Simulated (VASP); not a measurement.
Method: PBEsol GGA, VASP's PBE PAW potentials (set 64) (plane waves; VASP 6.6.1).

A VASP calculation is set up with these files.

File KPOINTS:
```
Automatic mesh
0
Gamma
10 10 6
0 0 0
```

POSCAR:
```
BN
1
    2.4627444127     0.0000000000     0.0000000000
   -1.2313722063     2.1327991476    -0.0000000000
   -0.0000000000     0.0000000000     3.9719392653
B N
2 2
Direct
  0.0000000000   0.0000000000   0.0000000000
  0.0000000000   0.0000000000   0.5000000000
  0.3333330000   0.6666670000   0.2500000000
  0.6666670000   0.3333330000   0.7500000000
```

**INCAR**
```
SYSTEM = BN
PREC = Accurate; ENCUT = 620; LREAL = .FALSE.
LASPH = .TRUE.
EDIFF = 1E-6; NELM = 100; ALGO = Normal
ISMEAR = 0; SIGMA = 0.05
GGA = PS
IBRION = 2; NSW = 40; ISIF = 3
EDIFFG = -0.02; PSTRESS = 100
LWAVE = .FALSE.; LCHARG = .FALSE.
```

POTCAR, in this order: B N (PBE.64 set). Program: vasp_std.

Question: What does the run give for the energy per atom (σ→0), without the PV term?

Answer: 
```json
{
  "energy per atom (σ→0)": "-7470 meV/atom"
}
```

### OSZICAR
```
...
DAV:   6    -0.299107188259E+02    0.14649E+01   -0.45933E+00  1764   0.187E+01    0.349E+00
DAV:   7    -0.298885971431E+02    0.22122E-01   -0.19970E-01  1656   0.469E+00    0.228E+00
DAV:   8    -0.298795799454E+02    0.90172E-02   -0.14963E-02  1604   0.122E+00    0.291E-01
DAV:   9    -0.298788607842E+02    0.71916E-03   -0.18277E-03  1784   0.479E-01    0.670E-02
DAV:  10    -0.298788717236E+02   -0.10939E-04   -0.12724E-04  1680   0.110E-01    0.160E-02
DAV:  11    -0.298788709273E+02    0.79628E-06   -0.11409E-05  1716   0.308E-02    0.286E-03
DAV:  12    -0.298788708897E+02    0.37586E-07   -0.60437E-07   988   0.805E-03
   1 F= -.28576720E+02 E0= -.28576720E+02  d E =-.285767E+02
```

The structure was generated: BN was put into the NiAs type type (P6_3/mmc), which need not be its known phase. It was relaxed first under an external pressure of 10 GPa. With PSTRESS set, F and E0 in the last line of OSZICAR are enthalpies, which include the PV term; the energy per atom in the answer leaves it out.
